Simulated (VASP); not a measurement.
All values below come from PBE GGA, VASP's PBE PAW potentials (set 64) (plane waves; VASP).

VASP input:

### POSCAR
```
Lu
1
    1.7130750000    -2.9671330000     0.0000000000
    1.7130750000     2.9671330000     0.0000000000
    0.0000000000     0.0000000000     5.4328950000
Lu
2
Direct
  0.3333330000   0.6666670000   0.2500000000
  0.6666670000   0.3333330000   0.7500000000
```

### KPOINTS
```
Automatic
0
gamma
  4 4 2
```

**INCAR**
```
ALGO = Normal
EDIFF = 1E-6
ENCUT = 300
GGA = PE
ISIF = 2
ISMEAR = -1
LASPH = .TRUE.
LCHARG = .FALSE.
LMAXMIX = 6
LREAL = .FALSE.
LWAVE = .FALSE.
NELM = 100
PREC = Accurate
SIGMA = 0.1
SYSTEM = Lu
```

POTCAR, in this order: Lu_3 (PBE.64 set). Program: vasp_std.

What VASP printed:

**OSZICAR**
```
       N       E                     dE             d eps       ncg     rms          rms(c)
DAV:   1     0.309354564448E+02    0.30935E+02   -0.70405E+03   392   0.130E+03
DAV:   2    -0.673678915863E+01   -0.37672E+02   -0.36533E+02   337   0.587E+02
DAV:   3    -0.877043573674E+01   -0.20336E+01   -0.18044E+01   364   0.538E+01
DAV:   4    -0.886257197674E+01   -0.92136E-01   -0.85162E-01   377   0.654E+00
DAV:   5    -0.887819515252E+01   -0.15623E-01   -0.15559E-01   355   0.181E+00    0.284E+01
DAV:   6    -0.887317653941E+01    0.50186E-02   -0.31320E-02   347   0.396E+00    0.169E+01
DAV:   7    -0.888430513720E+01   -0.11129E-01   -0.58249E-02   332   0.538E+00    0.394E-01
DAV:   8    -0.888420932906E+01    0.95808E-04   -0.39428E-03   331   0.810E-01    0.120E-01
DAV:   9    -0.888421392780E+01   -0.45987E-05   -0.21899E-04   355   0.238E-01    0.268E-02
DAV:  10    -0.888420997274E+01    0.39551E-05   -0.18272E-05   350   0.634E-02    0.248E-02
DAV:  11    -0.888421031857E+01   -0.34583E-06   -0.52021E-07   184   0.147E-02
   1 F= -.88842103E+01 E0= -.88322015E+01  d E =-.104018E+00
```

### OUTCAR
```
------------------------ aborting loop because EDIFF is reached ----------------------------------------
  FORCE on cell =-STRESS in cart. coord.  units (eV):
  Direction    XX          YY          ZZ          XY          YZ          ZX
  --------------------------------------------------------------------------------------
  Total        1.5504088      1.5504088      1.5644727     -0.0000000     -0.0000000      0.0000000
  in kB       44.9761316     44.9761335     45.3841144     -0.0000000     -0.0000000      0.0000000
  external PRESSURE =      45.1121265 kB  Pullay stress =       0.0000000 kB
  volume of cell :       55.23
      direct lattice vectors                 reciprocal lattice vectors
     1.713075000 -2.967133000  0.000000000     0.291872802 -0.168512837  0.000000000
     1.713075000  2.967133000  0.000000000     0.291872802  0.168512837  0.000000000
     0.000000000  0.000000000  5.432895000     0.000000000  0.000000000  0.184063929
 POSITION                                       TOTAL-FORCE (eV/Angst)
 -----------------------------------------------------------------------------------
      1.71307      0.98905      1.35822         0.000000      0.000000      0.000000
      1.71307     -0.98905      4.07467        -0.000000     -0.000000      0.000000
 -----------------------------------------------------------------------------------
    total drift:                               -0.000001      0.000066     -0.000009
  FREE ENERGIE OF THE ION-ELECTRON SYSTEM (eV)
  ---------------------------------------------------
  free  energy   TOTEN  =        -8.8842103186 eV

  energy  without entropy=       -8.7801926996  energy(sigma->0) =       -8.83220151
```
(Selected blocks of OUTCAR.)

At this cut-off the stress carries a Pulay error, which pulls relaxed volumes low.

The structure is a typed Lu crystal (P6_3/mmc). The cell was not relaxed at this level. The k-mesh is coarse (spacing up to 0.58 per Å, 2π included), so the numbers may not be converged in it. The run is one of a series of settings (KPOINTS 4×4×2 Γ-centred mesh against the base run), some of them coarse on purpose.
